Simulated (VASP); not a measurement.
# H4C2O in VASP: a series of runs, part 2 of 2

VASP 6.6.1. The steps go on from the part before.

### 4 Molecular dynamics, PBE+D3(BJ)

INCAR

```
SYSTEM = H4C2O
PREC = Accurate
ENCUT = 520
EDIFF = 1E-5
ISMEAR = -1
SIGMA = 0.05
LREAL = Auto
LASPH = .TRUE.
NELM = 80
ALGO = Normal
ISIF = 2
LWAVE = .FALSE.
LCHARG = .FALSE.
GGA = PE
IVDW = 12
NBANDS = 43
IBRION = 0
NSW = 40
POTIM = 0.5
TEBEG = 300.0
TEEND = 300.0
ISYM = 0
NELMIN = 4
RANDOM_SEED = 672505 0 0
MDALGO = 1
ANDERSEN_PROB = 0.0
```

KPOINTS

```
Automatic mesh
0
G
  1 1 1
  0 0 0
```

POSCAR

```
H4C2O
1.0
    6.8873110000      0.0000000000      0.0000000000
    0.0000000000      6.8873110000      0.0000000000
    0.0000000000      0.0000000000      6.8873110000
C H O
6 12 3
Direct
    0.1294334400      0.9734352400     -0.0309866600
    0.7217011300      0.2323672300      0.8222593400
    0.7634144900      0.5629728500      0.3954161700
    0.1925385100      0.5023387300      0.6896758100
    0.7176196500      0.7100790400      0.9362504900
    0.6923305200      0.0096617600      0.3454435300
    0.2778698900      0.9419590500     -0.0627026900
    0.0906075600      0.8919294400      0.0995755500
    0.0503025700      0.9112290000     -0.1559635600
    0.1080166900      1.1209737800     -0.0228662600
    0.7937387200      0.3094587900      0.9368332300
    0.6011572800      0.1409556900      0.8921644700
    0.8140560000      0.1201941700      0.7564957900
    0.6666247400      0.3144471000      0.7046361300
    0.7551925200      0.4022202000      0.3735210500
    0.8544016700      0.6086521900      0.5170398400
    0.6175874500      0.6146351800      0.4130913900
    0.8086787300      0.6247713300      0.2577937900
    0.3268381100      0.4393081900      0.7548532000
    0.5675992100      0.7199008700      1.0046773600
    0.5441968700     -0.0054601300      0.4124428500
```

Potentials or basis: VASP PAW PBE potentials, release 64 (C, H, O).

Command:

```console
$ cat potpaw_PBE.64/C/POTCAR potpaw_PBE.64/H/POTCAR potpaw_PBE.64/O/POTCAR > POTCAR
$ mpirun -np 1 vasp_gam > vasp.out
```

OUTCAR:

```text
SYSTEM = H4C2O
   PREC = Accurate
   ENCUT = 520
   EDIFF = 1E-5
   ISMEAR = -1
   LREAL = Auto
   LASPH = .TRUE.
   NELM = 80
   ISIF = 2
   GGA = PE
   IVDW = 12
   IBRION = 0
   NSW = 40
   POTIM = 0.5
   TEBEG = 300.0
   ISYM = 0
   NELMIN = 4
 IVDW          = 12

 ion  position               nearest neighbor table
   1  0.129  0.973  0.969-  10 1.03   7 1.07   8 1.09   9 1.11
   2  0.722  0.232  0.822-  14 1.06  11 1.07  13 1.10  12 1.15
   3  0.763  0.563  0.395-  17 1.07  18 1.08  16 1.09  15 1.12
   4  0.193  0.502  0.690-  19 1.12
   5  0.718  0.710  0.936-  20 1.14
   6  0.692  0.010  0.345-  21 1.12
   7  0.278  0.942  0.937-   1 1.07
   8  0.091  0.892  0.100-   1 1.09
   9  0.050  0.911  0.844-   1 1.11
[... 10 lines left out ...]
  20  0.568  0.720  0.005-   5 1.14
  21  0.544  0.995  0.412-   6 1.12

IMPORTANT INFORMATION: All symmetrisations will be switched off!
NOSYMM: (Re-)initialisation of all symmetry stuff for point group C_1.

----------------------------------------------------------------------------------------

                                     Primitive cell

  volume of cell :     326.7000

  direct lattice vectors                    reciprocal lattice vectors
     6.887311000  0.000000000  0.000000000     0.145194547  0.000000000  0.000000000
[... 155 lines left out ...]

 E8    (eV) :    -0.1822
[... 188 lines left out ...]
  ENERGY OF THE ELECTRON-ION-THERMOSTAT SYSTEM (eV)
  ---------------------------------------------------
% ion-electron   TOTEN  =      -116.785482  see above
  kinetic energy EKIN   =         0.835166
  kin. lattice  EKIN_LAT=         0.000000  (temperature  323.05 K)
  nose potential ES     =         0.000000
  nose kinetic   EPS    =         0.000000
  ---------------------------------------------------
  total energy   ETOTAL =      -115.950316 eV

[... ionic steps 4 to 37 ...]

--------------------------------------- Ionic step       38  -------------------------------------------

 number of electron      53.9999992 magnetization

------------------------ aborting loop because EDIFF is reached ----------------------------------------
[... 133 lines left out ...]
--------------------------------------- Ionic step       40  -------------------------------------------

 number of electron      54.0000000 magnetization

 Free energy of the ion-electron system (eV)
  ---------------------------------------------------
  ext. energy  EPLUGINS =         0.00000000
  ---------------------------------------------------
  free energy    TOTEN  =      -116.01937970 eV

  energy without entropy =     -116.01937970  energy(sigma->0) =     -116.01937970

 E-fermi :  -4.6264     XC(G=0):  -5.8540

 val. band max:       -5.9250300235   @ k =   0.0000   0.0000   0.0000
 cond. band min:       0.0828946062   @ k =   0.0000   0.0000   0.0000
 fundamental gap:      6.0079246297
 Fermi energy:        -4.6264365834

 k-point     1 :       0.0000    0.0000    0.0000
  band No.  band energies     occupation
      1     -26.9481      2.00000
      2     -26.6976      2.00000
      3     -25.9600      2.00000
      4     -14.5765      2.00000
      5     -14.3732      2.00000
      6     -14.0127      2.00000
[... 31 lines left out ...]
     38       4.5899      0.00000
     39       4.7123      0.00000
 [bands above 39 left out]

------------------------ aborting loop because EDIFF is reached ----------------------------------------

 Edisp (eV)   -0.77616

 E8    (eV) :    -0.1819
[... 50 lines left out ...]
  ENERGY OF THE ELECTRON-ION-THERMOSTAT SYSTEM (eV)
  ---------------------------------------------------
% ion-electron   TOTEN  =      -116.795539  see above
  kinetic energy EKIN   =         0.844313
  kin. lattice  EKIN_LAT=         0.000000  (temperature  326.59 K)
  nose potential ES     =         0.000000
  nose kinetic   EPS    =         0.000000
  ---------------------------------------------------
  total energy   ETOTAL =      -115.951227 eV
```

OSZICAR:

```text
N       E                     dE             d eps       ncg     rms          rms(c)
DAV:   1     0.385386347916E+03    0.38539E+03   -0.25202E+04    86   0.106E+03
[... 244 lines left out ...]
     39 T=   334. E= -.11595121E+03 F= -.11681584E+03 E0= -.11681584E+03  EK= 0.86463E+00 SP= 0.00E+00 SK= 0.00E+00
       N       E                     dE             d eps       ncg     rms          rms(c)
DAV:   1    -0.116019278173E+03    0.20217E-01   -0.98534E-04   102   0.946E-01    0.197E-02
DAV:   2    -0.116019383062E+03   -0.10489E-03   -0.10718E-03    92   0.153E-01    0.176E-02
DAV:   3    -0.116019381686E+03    0.13761E-05   -0.61618E-06    76   0.128E-02    0.137E-02
DAV:   4    -0.116019379696E+03    0.19898E-05   -0.67470E-06    52   0.130E-02
     40 T=   327. E= -.11595123E+03 F= -.11679554E+03 E0= -.11679554E+03  EK= 0.84431E+00 SP= 0.00E+00 SK= 0.00E+00
```

CONTCAR:

```text
H4C2O
   1.00000000000000
     6.8873110000000004    0.0000000000000000    0.0000000000000000
     0.0000000000000000    6.8873110000000004    0.0000000000000000
     0.0000000000000000    0.0000000000000000    6.8873110000000004
  C               H               O
     6    12     3
Direct
     0.1430996996089949    0.9822046006393230    0.9881274925991188
     0.7237381691074435    0.2320708574402090    0.8376499025898922
     0.7586468794181087    0.5370083937700871    0.4018587540413237
     0.1880927035266942    0.5066999912637237    0.6903879464004407
     0.7212317119320821    0.7024542718420276    0.9303990867043810
     0.6900903860849426    0.0245715864093970    0.3358049865978964
[... 13 lines left out ...]
     0.5700327043427567    0.7069163919457813   -0.0106882645117650
     0.5308016396267805    0.9993544094974280    0.3956302526218674

  0.59310968E-02  0.73482691E-02  0.90676937E-02
  0.35678869E-02  0.52996515E-02  0.56464427E-02
  0.47077516E-03 -0.96751266E-02  0.50668078E-02
 -0.68642473E-02  0.37614202E-02 -0.25268309E-02
  0.32294702E-02 -0.29458947E-02 -0.37064933E-02
  0.15773308E-02  0.60779094E-02 -0.37226064E-02
[... 13 lines left out ...]
 -0.12477445E-02 -0.41849688E-02 -0.48943419E-02
 -0.71533200E-02  0.16395277E-02 -0.52649182E-02

           1
  0.500000000000000
  0.10000000E+01  0.00000000E+00  0.00000000E+00  0.00000000E+00
  0.14353028E+00  0.98273806E+00  0.98878578E+00
  0.72399719E+00  0.23245560E+00  0.83805982E+00
  0.75868106E+00  0.53630601E+00  0.40222659E+00
  0.18759438E+00  0.50697306E+00  0.69020451E+00
  0.72146616E+00  0.70224041E+00  0.93013001E+00
  0.69020490E+00  0.25012826E-01  0.33553474E+00
[... 55 lines left out ...]
  0.00000000E+00  0.00000000E+00  0.00000000E+00
  0.00000000E+00  0.00000000E+00  0.00000000E+00
```

Wall time 4.6 min (1 thread of Intel Xeon 6975P-C (Granite Rapids), shared host); peak memory 0.43 GiB.

What came out:

- Dispersion energy per atom: -0.037 eV

Step by step:
| step | potential energy change (eV) | largest force (eV/Å) | pressure (GPa) | volume (Å³) | temperature (K) |
| --- | --- | --- | --- | --- | --- |
| 1 | 0.0000 | 3.3638 | 2.10 | 326.70 | 302 |
| 2 | -0.0240 | 3.5320 | 2.19 | 326.70 | 311 |
| 3 | -0.0551 | 3.5316 | 2.14 | 326.70 | 323 |
| 4 | -0.0881 | 3.3592 | 1.98 | 326.70 | 336 |
| 5 | -0.1150 | 3.0309 | 1.70 | 326.70 | 346 |
| 6 | -0.1289 | 3.0608 | 1.33 | 326.70 | 351 |
| 7 | -0.1263 | 3.3998 | 0.88 | 326.70 | 350 |
| 8 | -0.1083 | 3.9279 | 0.40 | 326.70 | 343 |
| 9 | -0.0790 | 4.3332 | -0.11 | 326.70 | 332 |
| 10 | -0.0446 | 4.6036 | -0.62 | 326.70 | 319 |
| 11 | -0.0119 | 4.7383 | -1.08 | 326.70 | 306 |
| 12 | 0.0131 | 4.7402 | -1.50 | 326.70 | 297 |
| 13 | 0.0264 | 4.6139 | -1.84 | 326.70 | 292 |
| 14 | 0.0266 | 4.3548 | -2.07 | 326.70 | 292 |
| 15 | 0.0155 | 3.9612 | -2.20 | 326.70 | 296 |
| 16 | -0.0028 | 3.4328 | -2.21 | 326.70 | 303 |
| 17 | -0.0227 | 3.0870 | -2.08 | 326.70 | 310 |
| 18 | -0.0382 | 3.1458 | -1.83 | 326.70 | 316 |
| 19 | -0.0436 | 3.1043 | -1.47 | 326.70 | 318 |
| 20 | -0.0357 | 3.0454 | -1.02 | 326.70 | 315 |
| 21 | -0.0155 | 2.8914 | -0.52 | 326.70 | 307 |
| 22 | 0.0109 | 2.7969 | 0.01 | 326.70 | 297 |
| 23 | 0.0343 | 3.3686 | 0.52 | 326.70 | 289 |
| 24 | 0.0456 | 4.3335 | 0.98 | 326.70 | 284 |
| 25 | 0.0400 | 5.1188 | 1.36 | 326.70 | 286 |
| 26 | 0.0180 | 5.6593 | 1.62 | 326.70 | 295 |
| 27 | -0.0147 | 5.9041 | 1.77 | 326.70 | 307 |
| 28 | -0.0512 | 5.8332 | 1.80 | 326.70 | 321 |
| 29 | -0.0853 | 5.4528 | 1.74 | 326.70 | 334 |
| 30 | -0.1132 | 4.7956 | 1.58 | 326.70 | 345 |
| 31 | -0.1332 | 3.9194 | 1.34 | 326.70 | 353 |
| 32 | -0.1454 | 3.2911 | 1.05 | 326.70 | 358 |
| 33 | -0.1506 | 3.5060 | 0.72 | 326.70 | 360 |
| 34 | -0.1497 | 3.5545 | 0.38 | 326.70 | 359 |
| 35 | -0.1438 | 3.4294 | 0.06 | 326.70 | 357 |
| 36 | -0.1336 | 3.1438 | -0.23 | 326.70 | 353 |
| 37 | -0.1200 | 2.9671 | -0.48 | 326.70 | 348 |
| 38 | -0.1038 | 3.1671 | -0.66 | 326.70 | 342 |
| 39 | -0.0854 | 3.6768 | -0.78 | 326.70 | 334 |
| 40 | -0.0651 | 4.1454 | -0.83 | 326.70 | 327 |

Caveat: the standard files for N, O and F lose accuracy on very short bonds.
